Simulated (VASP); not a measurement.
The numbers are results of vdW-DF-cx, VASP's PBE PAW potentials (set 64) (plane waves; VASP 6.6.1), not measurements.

The input files of a VASP run:

File POSCAR:
```
NbC
1
   -0.0000000000     2.2299564118     2.2299564118
    2.2299564118     0.0000000000     2.2299564118
    2.2299564118     2.2299564118     0.0000000000
Nb C
1 1
Direct
  0.0000000000   0.0000000000   0.0000000000
  0.5000000000   0.5000000000   0.5000000000
```

File KPOINTS:
```
k-points along high-symmetry lines
15
Line-mode
Reciprocal
  0.000000   0.000000   0.000000 ! GAMMA
  0.500000   0.000000   0.500000 ! X

  0.500000   0.000000   0.500000 ! X
  0.625000   0.250000   0.625000 ! U

  0.375000   0.375000   0.750000 ! K
  0.000000   0.000000   0.000000 ! GAMMA

  0.000000   0.000000   0.000000 ! GAMMA
  0.500000   0.500000   0.500000 ! L

  0.500000   0.500000   0.500000 ! L
  0.500000   0.250000   0.750000 ! W

  0.500000   0.250000   0.750000 ! W
  0.500000   0.000000   0.500000 ! X
```

### INCAR
```
ENCUT  =  520
LORBIT  =  11   ! lm-projected
ISMEAR  =  0
PREC  =  Accurate
ALGO  =  Normal
SYSTEM  =  NbC
LREAL  =  F   ! projection in real space or not
LMAXMIX  =  4
LWAVE  =  F
SIGMA  =  0.05
LASPH  =  T
LUSE_VDW  =  T
GGA  =  CX
EDIFF  =  1E-7   ! SCF stop (eV)
ICHARG  =  11
LCHARG  =  F
AGGAC  =  0.0
NELM  =  100
```

POTCAR, in this order: Nb_sv C (PBE.64 set). Program: vasp_std. Read from the step before: CHGCAR.

The run wrote:

### OSZICAR
```
       N       E                     dE             d eps       ncg     rms          rms(c)
DAV:   1     0.153889324793E+03    0.15389E+03   -0.93822E+03  2184   0.142E+03
DAV:   2    -0.629890657495E+01   -0.16019E+03   -0.15416E+03  2500   0.496E+02
DAV:   3    -0.139878382168E+02   -0.76889E+01   -0.72725E+01  3224   0.879E+01
DAV:   4    -0.144615029881E+02   -0.47366E+00   -0.46184E+00  3212   0.199E+01
DAV:   5    -0.144847948271E+02   -0.23292E-01   -0.23102E-01  3300   0.370E+00
DAV:   6    -0.144860854804E+02   -0.12907E-02   -0.12766E-02  3240   0.578E-01
DAV:   7    -0.144861089070E+02   -0.23427E-04   -0.23404E-04  3212   0.681E-02
DAV:   8    -0.144861099270E+02   -0.10200E-05   -0.10199E-05  2720   0.938E-03
DAV:   9    -0.144861099707E+02   -0.43699E-07   -0.44981E-07  2128   0.193E-03
   1 F= -.14486110E+02 E0= -.14485573E+02  d E =-.107475E-02
```

**OUTCAR**
```
 val. band max:       11.9504769058   @ k =   0.1429   0.1429   0.1429

 cond. band min:      12.0147171526   @ k =   0.5000   0.1071   0.6071



 k-point     1 :       0.0000    0.0000    0.0000
  band No.  band energies     occupation
      1     -43.0728      2.00000
      2     -18.8089      2.00000
      3     -18.8089      2.00000
      4     -18.8089      2.00000
      5      -0.8640      2.00000
      6      11.2547      2.00000
      7      11.2547      2.00000
      8      11.2547      2.00000
      9      12.3763      0.00000
     10      12.3763      0.00000
     11      12.3764      0.00000
     12      12.9551      0.00000

 k-point     2 :       0.0357    0.0000    0.0357
  band No.  band energies     occupation
      1     -43.0709      2.00000
      2     -18.8197      2.00000
      3     -18.8126      2.00000
      4     -18.8126      2.00000
      5      -0.8201      2.00000
      6      11.1462      2.00000
      7      11.1462      2.00000
      8      11.2012      2.00000
      9      11.5726      2.00000
     10      12.5445      0.00000
     11      12.5445      0.00000
     12      12.9727      0.00000

 k-point     3 :       0.0714    0.0000    0.0714
  band No.  band energies     occupation
      1     -43.0655      2.00000
      2     -18.8515      2.00000
      3     -18.8237      2.00000
      4     -18.8237      2.00000
      5      -0.6917      2.00000
      6      10.5763      2.00000
      7      10.9339      2.00000
      8      10.9339      2.00000
      9      11.0482      2.00000
     10      12.9327      0.00000
     11      12.9327      0.00000
     12      13.0248      0.00000

 k-point     4 :       0.1071    0.0000    0.1071
  band No.  band energies     occupation
      1     -43.0568      2.00000
      2     -18.9020      2.00000
      3     -18.8414      2.00000
      4     -18.8414      2.00000
      5      -0.4894      2.00000
      6       9.6391      2.00000
      7      10.7313      2.00000
...
```

The density is held fixed in this step, so its total energy and stress have no physical meaning.

The compound is NbC in the rock salt structure. It was relaxed first. The electron count is odd and the run is not spin-polarised, which forces a metal.
